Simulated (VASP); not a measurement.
These are PW91 GGA, VASP's PBE PAW potentials (set 64) (plane waves; VASP 6.6.1) values and carry that method's errors.

A VASP calculation is set up with these files.

### INCAR
```
LCHARG = F
EDIFF = 1E-7   # SCF stop (eV)
ALGO = Normal
NELM = 100   # most electronic steps
GGA = 91   # PW91
SIGMA = 0.1
IBRION = 2   # conjugate gradients
ISIF = 4
NSW = 30
EDIFFG = -0.01   # ionic stop
LMAXMIX = 4   # l cut-off of mixed one-centre charges
LWAVE = F
SYSTEM = TiS2
ISMEAR = 1   # Methfessel-Paxton
LREAL = F   # projection in real space or not
ENCUT = 520
PREC = Accurate
LASPH = T
```

POSCAR:
```
TiS2
1
    1.7422324178    -3.0176354489     0.0000000000
    1.7422324178     3.0176354489     0.0000000000
    0.0000000000     0.0000000000     6.4908627205
Ti S
1 2
Direct
  0.0000000000   0.0000000000   0.0000000000
  0.3333330000   0.6666670000   0.2226251507
  0.6666670000   0.3333330000   0.7773748493
```

### KPOINTS
```
Automatic mesh
0
Gamma
10 10 5
0 0 0
```

POTCAR, in this order: Ti_sv S (PBE.64 set). Program: vasp_std.

Without a dispersion term in the relaxation, distances and binding between the weakly bound layers, chains or molecules are unreliable, and so is what depends on them.

Predict the energy per atom (σ→0).

| Property | Value |
|---|---|
| energy per atom (σ→0) | -6666 meV/atom |

OSZICAR:
```
...
DAV:   2    -0.199980996145E+02   -0.65790E-04   -0.79503E-04  2056   0.192E-01    0.418E-02
DAV:   3    -0.199980957128E+02    0.39017E-05   -0.64643E-05  2784   0.678E-02    0.219E-02
DAV:   4    -0.199980935656E+02    0.21472E-05   -0.20973E-05  2536   0.322E-02    0.197E-02
DAV:   5    -0.199980923779E+02    0.11877E-05   -0.10885E-05  2064   0.235E-02    0.501E-03
DAV:   6    -0.199980922923E+02    0.85531E-07   -0.10534E-06  1872   0.752E-03    0.214E-03
DAV:   7    -0.199980921768E+02    0.11553E-06   -0.53498E-08   944   0.204E-03    0.710E-04
DAV:   8    -0.199980921638E+02    0.12986E-07   -0.90216E-08   968   0.174E-03
   8 F= -.19998092E+02 E0= -.19997942E+02  d E =-.675599E-04
```

The compound is TiS2 in the 1T layered structure. This cell is one point of a volume scan, at 1.06 of the reference volume. Symmetry was kept, so distortions that lower it aren't found.
